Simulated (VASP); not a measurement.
# A VASP study of CsNaBr2 (PBE + TS): structure first, properties next, part 4 of 6

What structure does CsNaBr2 take at this level, and what are its properties? The cell is invented: it takes the structure of a Materials Project entry for NaCl (space group 225 there), with some of its atoms replaced by other elements, volume scaled by an estimate. It may not be a known or stable phase.

VASP 6.6.1, plane waves and PAW; the level of theory is named at each step.

Still holding for the runs below: Plain TS starts from free neutral atoms, whose polarisability is far too large for alkali and alkaline-earth ions, so it can overbind such cells badly.

So far, gap on the k-mesh (eV): step 2 (rough relaxation of the start cell) 3.93; step 3 (relaxing cell and atoms (PBE + TS)) 3.90. The relaxed cell has a = 3.952, c = 23.694 Å (conventional setting).

**6. Density of states (PBE + TS)**

Level of this step: PBE with TS; plane waves and PAW (Cs_sv, Br, Na_pv); invented cell (VASP).

A density of states needs more k-points than a total energy; ISMEAR = -5 takes tetrahedra, and LORBIT projects the states on the PAW spheres. The mesh is finer than in the run before.

Input file INCAR:

```
SYSTEM = CsNaBr2
PREC = Accurate
ENCUT = 400
EDIFF = 1E-06
NELM = 100
ISMEAR = -5
SIGMA = 0.05
LREAL = .FALSE.
ALGO = Normal
GGA = PE
IVDW = 20
NBANDS = 29
LORBIT = 11
LWAVE = .FALSE.
LCHARG = .FALSE.
KPAR = 2
NEDOS = 2001
```

Input file POSCAR:

```
CsNaBr2
1.0
    1.9760276236      1.1408600559      7.8978371254
   -1.9760276236      1.1408600559      7.8978371254
    0.0000000000     -2.2817201118      7.8978371254
Cs Br Na
1 2 1
Direct
    0.0000000000      0.0000000000      0.0000000000
    0.7679599388      0.7679599388      0.7679599388
    0.2320400612      0.2320400612      0.2320400612
    0.5000000000      0.5000000000      0.5000000000
```

Input file KPOINTS:

```
Automatic mesh
0
Gamma
12 12 12
0 0 0
```

Potentials, in the order of the species: Cs_sv, Br and Na_pv (PBE family, release 64).

Launch:

```
> mpirun -np 2 vasp_std
```

Numbers of over 12 decimals in the logs are rounded to 6 here.

The program printed:

```text
[... set-up lines as in an earlier step ...]
 entering main loop
       N       E                     dE             d eps       ncg     rms          rms(c)
DAV:   1     0.213329365063E+03    0.21333E+03   -0.11495E+04 10970   0.812E+02
DAV:   2     0.944589706704E+01   -0.20388E+03   -0.18675E+03 12442   0.213E+02
DAV:   3    -0.110203614064E+02   -0.20466E+02   -0.20272E+02 13957   0.733E+01
DAV:   4    -0.113843437866E+02   -0.36398E+00   -0.36344E+00 13022   0.107E+01
DAV:   5    -0.113887809404E+02   -0.44372E-02   -0.44366E-02 13305   0.121E+00    0.301E+00
DAV:   6    -0.110537983418E+02    0.33498E+00   -0.31818E-01 13556   0.259E+00    0.176E+00
DAV:   7    -0.110015186437E+02    0.52280E-01   -0.26129E-01 14009   0.206E+00    0.928E-01
DAV:   8    -0.110083901724E+02   -0.68715E-02   -0.28608E-02 12575   0.812E-01    0.198E-01
DAV:   9    -0.110077051819E+02    0.68499E-03   -0.15019E-03 14120   0.229E-01    0.949E-02
DAV:  10    -0.110079792791E+02   -0.27410E-03   -0.74094E-04 12505   0.125E-01    0.555E-02
DAV:  11    -0.110079688580E+02    0.10421E-04   -0.78242E-05 13205   0.490E-02    0.915E-03
DAV:  12    -0.110079704800E+02   -0.16220E-05   -0.69331E-06 12627   0.145E-02    0.317E-03
DAV:  13    -0.110079707781E+02   -0.29812E-06   -0.72422E-07 11553   0.475E-03
 augmentation electrons   30.119690
 total        electrons   30.119690
 augmentation electrons   270.874853492701
 total        electrons   270.874853492701
 augmentation electrons -0.262757
 soft         electrons   30.382446
 total        electrons   30.119689
 translations:           2           2           2
   1 F= -.16242839E+02 E0= -.16242839E+02  d E =0.000000E+00
```

The job ended after 6.2 min (2 MPI ranks of Intel Xeon 6975P-C (Granite Rapids), shared host; peak memory 1.3 GiB).

From OUTCAR (step 6):

```text
   k-points           NKPTS =    189   k-points in BZ     NKDIM =    189   number of bands    NBANDS=     29

   NELECT =      30.0000    total number of electrons

 E-fermi :   1.0968

 k-point     2 :       0.0833   -0.0000    0.0000
  band No.  band energies     occupation
    ...
     11       0.5653      2.00000
     12       0.6592      2.00000
     13       0.8507      2.00000
     14       0.9164      2.00000
     15       1.0549      2.00000
     16       5.3890      0.00000
     17       7.0169      0.00000
     18       7.4770      0.00000
     19       7.9708      0.00000
     20       8.1982      0.00000
    ...

  Hirshfeld charges:
            ion         q(e)
   ------------------------------
      1     Cs       0.22803346
      2     Br      -0.18524513
      3     Br      -0.18524513
      4     Na       0.14245680

  Edisp (eV):   -5.23487

  Total      -0.01651    -0.01651    -0.01231     0.00000     0.00000     0.00000
  in kB      -0.24760    -0.24760    -0.18461     0.00000     0.00000     0.00000
  external pressure =       -0.23 kB  Pullay stress =        0.00 kB

 POSITION                                       TOTAL-FORCE (eV/Angst)
 -----------------------------------------------------------------------------------
      0.00000      0.00000      0.00000         0.000000     -0.000000      0.000000
      0.00000      0.00000     18.19567         0.000000      0.000000     -0.000877
      0.00000      0.00000      5.49784         0.000000      0.000000      0.000877
      0.00000      0.00000     11.84676        -0.000000      0.000000      0.000000
 -----------------------------------------------------------------------------------
    total drift:                                0.000000      0.000000      0.000000

  FREE ENERGIE OF THE ION-ELECTRON SYSTEM (eV)
  ---------------------------------------------------
  free  energy   TOTEN  =       -16.2428386417 eV

  energy  without entropy=      -16.2428386417  energy(sigma->0) =      -16.24283864

[... 9 parts as in an earlier step ...]

[... 8 further parts left out ...]
```

Numbers from this step:

```
irreducible k-points : 189
Fermi energy         : 1.097 eV
pressure             : -0.02266 GPa
```

The density of states has structure finer than the step of the table below, so its rows give means over 1 eV, whole bins alone (the curve runs from -12.0 to 8.71 eV). Peaks (eV: height): total -6.9: 19.2, -2.1: 6.37, -0.4: 10.8, 7.9: 6.02; Br p -2.1: 3.04, -1.2: 3.02, -0.4: 6.56; Cs d 7.2: 0.801, 7.9: 0.968, 8.5: 1.24, 8.6: 1.24; Cs p -7.7: 3.08, -6.9: 13.8.

States under -12.0 eV and over 8.7 eV are left out. Table of density of states by energy, zero at the valence-band top; means over each step; values in states/eV/cell:

```tsv
energy (eV)	total	Br p	Cs d	Cs p
-9	0	0	0	0
-8	1.17	0.0162	5.3e-4	0.794
-7	3.90	0.0571	0.00191	2.90
-6	0.375	0.00134	8.5e-5	0.306
-5	0	0	0	0
-4	0	0	0	0
-3	0.00395	0.00181	1.8e-5	0
-2	3.55	1.70	0.0208	0.0784
-1	5.80	3.27	0.0369	0.147
0	2.66	1.64	0.00712	0.0753
1	0	0	0	0
2	0	0	0	0
3	0	0	0	0
4	0.460	0.0111	0.0903	0.00279
5	1.37	0.0407	0.269	0.0271
6	1.26	0.0318	0.210	0.0371
7	3.37	0.122	0.481	0.0764
8	3.76	0.202	0.683	0.0370
```

The gap on this mesh is 3.90 eV. In the top eV of the valence band the largest shares in the PAW spheres are Br p 60 %. The rest lies in smaller channels or between the spheres.

**7. Band structure (PBE + TS + SOC)**

This step: PBE with TS, spin-orbit coupling; plane waves and PAW (Cs_sv, Br, Na_pv); invented cell (VASP 6.6.1).

The mesh alone shows little of the dispersion and can miss band extrema, so KPOINTS_OPT adds a path through the symmetry points after the self-consistent cycle. Spin-orbit coupling needs spinors and the noncollinear program, where each band holds one electron.

Input file INCAR:

```
SYSTEM = CsNaBr2
PREC = Accurate
ENCUT = 400
EDIFF = 1E-06
NELM = 100
ISMEAR = -1
SIGMA = 0.05
LREAL = .FALSE.
ALGO = Normal
GGA = PE
IVDW = 20
LNONCOLLINEAR = .TRUE.
MAGMOM = 0 0 0 0 0 0 0 0 0 0 0 0
NBANDS = 42
GGA_COMPAT = .FALSE.
LASPH = .TRUE.
LSORBIT = .TRUE.
LORBIT = 11
LWAVE = .FALSE.
LCHARG = .FALSE.
KPAR = 2
```

POSCAR is that of step 6.

Input file KPOINTS:

```
Automatic mesh
0
Gamma
6 6 6
0 0 0
```

Input file KPOINTS_OPT:

```
Line mode
16
Line-mode
Reciprocal
  0.00000000   0.00000000   0.00000000 GAMMA
  0.50000000   0.00000000   0.00000000 L

  0.50000000   0.00000000   0.00000000 L
  0.50000000   0.18057763  -0.18057763 B1

  0.81942237   0.50000000   0.18057763 B
  0.50000000   0.50000000   0.50000000 Z

  0.50000000   0.50000000   0.50000000 Z
  0.00000000   0.00000000   0.00000000 GAMMA

  0.00000000   0.00000000   0.00000000 GAMMA
  0.34028881   0.00000000  -0.34028881 X

  0.65971119   0.34028881   0.00000000 Q
  0.50000000   0.50000000   0.00000000 F

  0.50000000   0.50000000   0.00000000 F
  0.65971119   0.65971119   0.18057763 P1

  0.65971119   0.65971119   0.18057763 P1
  0.50000000   0.50000000   0.50000000 Z

  0.50000000   0.00000000   0.00000000 L
  0.81942237   0.34028881   0.34028881 P
```

Launch:

```
> mpirun -np 2 vasp_ncl
```

The program printed:

```text
[... set-up lines as in an earlier step ...]
 entering main loop
       N       E                     dE             d eps       ncg     rms          rms(c)
DAV:   1     0.242016187624E+03    0.24202E+03   -0.11690E+04  2704   0.112E+03
DAV:   2     0.153379573710E+02   -0.22668E+03   -0.21530E+03  3198   0.279E+02
DAV:   3    -0.108374980499E+02   -0.26175E+02   -0.25982E+02  3308   0.107E+02
DAV:   4    -0.115895334402E+02   -0.75204E+00   -0.75029E+00  3358   0.212E+01
DAV:   5    -0.116050576386E+02   -0.15524E-01   -0.15514E-01  3368   0.282E+00    0.313E+00
DAV:   6    -0.112683758536E+02    0.33668E+00   -0.47899E-01  3276   0.360E+00    0.186E+00
DAV:   7    -0.112156351055E+02    0.52741E-01   -0.33050E-01  3496   0.281E+00    0.118E+00
DAV:   8    -0.112199204943E+02   -0.42854E-02   -0.18956E-02  3344   0.802E-01    0.635E-01
DAV:   9    -0.112224593230E+02   -0.25388E-02   -0.71590E-03  3074   0.548E-01    0.113E-01
DAV:  10    -0.112225213660E+02   -0.62043E-04   -0.38540E-04  3664   0.139E-01    0.614E-02
DAV:  11    -0.112227602946E+02   -0.23893E-03   -0.27254E-04  2936   0.107E-01    0.236E-02
DAV:  12    -0.112227716825E+02   -0.11388E-04   -0.15546E-05  3272   0.262E-02    0.567E-03
DAV:  13    -0.112227727804E+02   -0.10979E-05   -0.27044E-06  2844   0.116E-02    0.262E-03
DAV:  14    -0.112227735928E+02   -0.81239E-06   -0.10643E-06  2604   0.777E-03
 augmentation electrons   30.119673
 total        electrons   30.119673
 augmentation electrons  8.683093767776596E-019
 total        electrons  8.683093767776596E-019
 augmentation electrons  1.550963648536927E-025
 total        electrons  1.550963648536927E-025
 augmentation electrons  9.217839677507523E-027
 total        electrons  9.217839677507523E-027
 augmentation electrons   270.874853492701
 total        electrons   270.874853492701
 augmentation electrons   263.975254612701
 total        electrons   263.975254612701
 augmentation electrons   263.975254612701
 total        electrons   263.975254612701
 augmentation electrons   263.975254612701
 total        electrons   263.975254612701
 augmentation electrons -0.264155
 soft         electrons   30.383827
 total        electrons   30.119672
 augmentation electrons  1.680045477808920E-016
 soft         electrons -2.757268708510092E-025
 total        electrons  1.680045475051651E-016
 augmentation electrons -9.305781891221561E-025
 total        electrons -9.305781891221561E-025
 augmentation electrons  5.836486014890808E-027
 total        electrons  5.836486014890808E-027
 translations:           2           2           2
   1 F= -.16459911E+02 E0= -.16459911E+02  d E =-.148192E-10  mag=     0.0000    -0.0000     0.0000
 Start KPOINTS_OPT (optional k-point list driver)
k-point batch [1-32\144]
       N       E                     dE             ncg
DAV:   1     0.317426368136E+03   -0.18695E+05     2696
DAV:   2    -0.689563888946E+04   -0.72131E+04     3206
DAV:   3    -0.773440896637E+04   -0.83877E+03     3302
DAV:   4    -0.775936525055E+04   -0.24956E+02     3248
DAV:   5    -0.775990574166E+04   -0.54049E+00     3360
DAV:   6    -0.775992138477E+04   -0.15643E-01     3358
DAV:   7    -0.775992196869E+04   -0.58392E-03     3404
DAV:   8    -0.775992199092E+04   -0.22236E-04     3274
DAV:   9    -0.775992199188E+04   -0.96008E-06     2242
[...]
k-point batch [129-144\144]
       N       E                     dE             ncg
DAV:   1     0.643249871171E+04   -0.12814E+05     1352
DAV:   2     0.290961984502E+04   -0.35229E+04     1570
DAV:   3     0.249637116200E+04   -0.41325E+03     1618
DAV:   4     0.248394771255E+04   -0.12423E+02     1592
DAV:   5     0.248364859230E+04   -0.29912E+00     1672
DAV:   6     0.248363952829E+04   -0.90640E-02     1640
DAV:   7     0.248363916845E+04   -0.35984E-03     1694
DAV:   8     0.248363915478E+04   -0.13676E-04     1528
DAV:   9     0.248363915419E+04   -0.58467E-06     1116
```

Run time: 16 min. Hardware: 2 MPI ranks; peak memory 2 GiB.

From OUTCAR (step 7):

```text
   k-points           NKPTS =     32   k-points in BZ     NKDIM =     32   number of bands    NBANDS=     42

   NELECT =      30.0000    total number of electrons

 E-fermi :   2.3434

 k-point     1 :       0.0000    0.0000    0.0000
  band No.  band energies     occupation
    ...
     26       0.8521      1.00000
     27       1.1936      1.00000
     28       1.1936      1.00000
     29       1.2601      1.00000
     30       1.2601      1.00000
     31       5.1662      0.00000
     32       5.1662      0.00000
     33       6.7554      0.00000
     34       6.7554      0.00000
     35       7.7591      0.00000
    ...

  Hirshfeld charges:
            ion         q(e)
   ------------------------------
      1     Cs       0.22803877
      2     Br      -0.18515192
      3     Br      -0.18515192
      4     Na       0.14226506

  Edisp (eV):   -5.23714

  Total      -0.01373    -0.01373    -0.02274     0.00000    -0.00000     0.00000
  in kB      -0.20586    -0.20586    -0.34103     0.00000    -0.00000     0.00000
  external pressure =       -0.25 kB  Pullay stress =        0.00 kB

 POSITION                                       TOTAL-FORCE (eV/Angst)
 -----------------------------------------------------------------------------------
      0.00000      0.00000      0.00000         0.000000     -0.000000     -0.000000
      0.00000      0.00000     18.19567         0.000000      0.000000     -0.001885
      0.00000      0.00000      5.49784         0.000000      0.000000      0.001885
      0.00000      0.00000     11.84676         0.000000      0.000000      0.000000
 -----------------------------------------------------------------------------------
    total drift:                               -0.000000     -0.000000      0.000000

  FREE ENERGIE OF THE ION-ELECTRON SYSTEM (eV)
  ---------------------------------------------------
  free  energy   TOTEN  =       -16.4599107596 eV

  energy  without entropy=      -16.4599107596  energy(sigma->0) =      -16.45991076

 Spin-Orbit-Coupling matrix elements
 Ion:    1  E_soc:     -0.3294808
 Ion:    2  E_soc:     -0.0506368
 Ion:    3  E_soc:     -0.0506368
 Ion:    4  E_soc:     -0.0007703

 magnetization (x)
# of ion       s       p       d       tot
------------------------------------------
    1        0.000  -0.000  -0.000  -0.000
    2       -0.000   0.000   0.000  -0.000
    3        0.000   0.000   0.000   0.000
    4        0.000   0.000   0.000   0.000
--------------------------------------------------
tot         -0.000  -0.000  -0.000  -0.000

 magnetization (y)
# of ion       s       p       d       tot
------------------------------------------
    1        0.000   0.000   0.000   0.000
    2        0.000   0.000   0.000   0.000
    3        0.000   0.000   0.000   0.000
    4        0.000   0.000   0.000   0.000
--------------------------------------------------
tot          0.000   0.000   0.000   0.000

 magnetization (z)
# of ion       s       p       d       tot
------------------------------------------
    1        0.000   0.000   0.000   0.000
    2        0.000   0.000   0.000   0.000
    3        0.000   0.000   0.000   0.000
    4        0.000   0.000   0.000   0.000
--------------------------------------------------
tot          0.000   0.000   0.000   0.000

[... 7 parts as in an earlier step ...]

[... 10 further parts left out ...]
```

LASPH is switched on together with spin-orbit coupling, so the change from the scalar run holds both.

This step gave:

```
SCF cycles                        : 14
bands                             : 42
irreducible k-points              : 32
free energy (TOTEN)               : -16.46 eV
Fermi energy                      : 2.343 eV
pressure                          : -0.02509 GPa
least gap on mesh and path        : 3.723 eV
least direct gap on mesh and path : 3.906 eV
```

On-site spin-orbit energy by atom:

```tsv
atom	on-site spin-orbit energy (eV)
Cs1	-0.329
Br2	-0.051
Br3	-0.051
Na4	-0.001
```

Electronic bands along the path, in eV, zero at the valence-band top; v1 is the highest filled band, c1 the lowest empty one:

```tsv
point	v4	v3	v2	v1	c1	c2	c3	c4
Γ	-0.07	-0.07	0.00	0.00	3.91	3.91	5.50	5.50
0.47 of the way	-0.67	-0.67	-0.26	-0.26	4.67	4.67	5.96	5.96
L	-0.70	-0.70	-0.38	-0.38	3.97	3.97	6.12	6.12
0.47 of the way	-0.98	-0.98	-0.64	-0.64	4.78	4.78	6.64	6.64
B1	-0.88	-0.88	-0.72	-0.72	5.90	5.90	6.47	6.47
jump to B	-0.88	-0.88	-0.72	-0.72	5.90	5.90	6.47	6.47
0.47 of the way	-0.55	-0.55	-0.37	-0.37	5.18	5.18	5.47	5.47
Z	-0.26	-0.26	-0.16	-0.16	4.26	4.26	6.04	6.04
0.47 of the way	-0.28	-0.28	-0.07	-0.07	4.13	4.13	5.65	5.65
Γ	-0.07	-0.07	0.00	0.00	3.91	3.91	5.50	5.50
0.47 of the way	-0.78	-0.78	-0.48	-0.48	5.36	5.36	5.48	5.48
X	-0.98	-0.98	-0.70	-0.70	5.97	5.97	6.43	6.43
jump to Q	-0.98	-0.98	-0.70	-0.70	5.97	5.97	6.43	6.43
0.47 of the way	-0.95	-0.95	-0.54	-0.54	4.57	4.57	7.29	7.29
F	-0.74	-0.74	-0.67	-0.67	3.72	3.72	6.71	6.71
0.47 of the way	-0.77	-0.77	-0.63	-0.63	3.74	3.74	6.73	6.73
P1	-0.82	-0.82	-0.56	-0.56	3.78	3.78	6.64	6.64
0.47 of the way	-0.56	-0.56	-0.38	-0.38	4.47	4.47	6.32	6.32
Z	-0.26	-0.26	-0.16	-0.16	4.26	4.26	6.04	6.04
jump to L	-0.70	-0.70	-0.38	-0.38	3.97	3.97	6.12	6.12
0.47 of the way	-0.77	-0.77	-0.43	-0.43	3.91	3.91	6.24	6.24
P	-0.82	-0.82	-0.56	-0.56	3.78	3.78	6.64	6.64
```

Of the projections kept (Cs, Br, Na), the largest for each band there; the rest of the weight can lie on other orbitals:

```tsv
point	v4	v3	v2	v1	c1	c2	c3	c4
Γ	Br 0.92	Br 0.92	Br 0.98	Br 0.98	Cs 0.71	Cs 0.71	Br 0.48	Br 0.48
L	Br 0.93	Br 0.93	Br 0.95	Br 0.95	Cs 0.81	Cs 0.81	Cs 0.54	Cs 0.54
B1	Br 0.92	Br 0.92	Br 0.90	Br 0.90	Cs 0.80	Cs 0.80	Cs 0.80	Cs 0.80
B	Br 0.92	Br 0.92	Br 0.90	Br 0.90	Cs 0.80	Cs 0.80	Cs 0.80	Cs 0.80
Z	Br 0.99	Br 0.99	Br 0.98	Br 0.98	Cs 0.70	Cs 0.70	Br 0.68	Br 0.68
Γ	Br 0.92	Br 0.92	Br 0.98	Br 0.98	Cs 0.71	Cs 0.71	Br 0.48	Br 0.48
```

The gap moves by -0.18 eV against PBE with TS, which ran on another mesh.

(Part 4 of 6 ends here.)

[Lines on the potential files, build, host, timing and source positions are cut from VASP's logs without a mark.]

[Logs are printed without paths, hosts, clocks, repeated set-up lines and the standing remarks that a program may print on its own settings, such as how far it seeks lower states.]

[Hosts, paths, dates, database ids (printed as entryN), source tags and the programs' standing remarks are cut or masked in the printed files.]

[A measured line is paired with the nearest computed mode of its activity, which favours agreement.]

[In band tables of VASP the shares of atoms and orbitals are scaled to a sum of 1 inside the atoms' spheres.]
